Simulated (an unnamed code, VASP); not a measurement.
## CsNbCl2 in VASP and in the unnamed code

```
CELL_PARAMETERS angstrom
4.05910 0.00000 0.00000
0.00000 4.05910 0.00000
0.00000 0.00000 8.17185
ATOMIC_POSITIONS crystal
Cs 0.50000 0.50000 0.50000
Nb 0.50000 0.50000 0.00000
Cl 0.00000 0.00000 0.75791
Cl 0.00000 0.00000 0.24209
```

Change from the starting cell: species swapped into the Er2GaCu type (P4/mmm, No. 123).

Alike in both runs: task single point; functional PBE; k mesh 4 × 4 × 2; occupations gaussian, width 0.1 eV; no spin polarisation.

|  | VASP | unnamed code |
| --- | --- | --- |
| version | VASP 6.6.1 | unnamed code |
| potentials or method | VASP PAW PBE potentials, release 64 (Cs_sv, Nb_sv, Cl) | scalar-relativistic, plane waves, PAW |
| plane-wave cutoff (eV) | 520 | 420 |
| valence electrons in the cell | 36 | 36 |

The unnamed code gave:

| Quantity | Value |
| --- | --- |
| gap on the k mesh at the Fermi level (eV) | none |
| pressure (GPa) | -5.2 |
| largest component of the traceless stress (GPa) | 2.09 |
| rms of the force components (eV/Å) | 0.302 |

Problem. Which values does VASP return?

Solution. gap on the k mesh at the Fermi level (eV): none; pressure (GPa): -5.2; largest component of the traceless stress (GPa): 2.09; rms of the force components (eV/Å): 0.303.

Atom by atom the forces differ by 0.002 eV/Å (rms over components). A gap of «none» marks a metal or a gap that the smearing closes.

Caveats: the k mesh is coarse (spacing up to 0.39 Å⁻¹), so the values aren't converged. The runs have no spin-orbit coupling, so splittings on Cs are missing.

Cost of the runs:

- unnamed code: 3.2 s of wall time on 1 thread of an AMD EPYC 7R43 (Zen 3), started by `dft run input.yaml --threads 1 --pin off --max-ram 2048MiB --backend cpu --events-out ev --progress --plain --runs-dir out`.

Each run was timed once on a host shared with other jobs, which can slow it. A time includes anything else that the run computed. The unnamed code was a development build. These times show the scale of the cost.
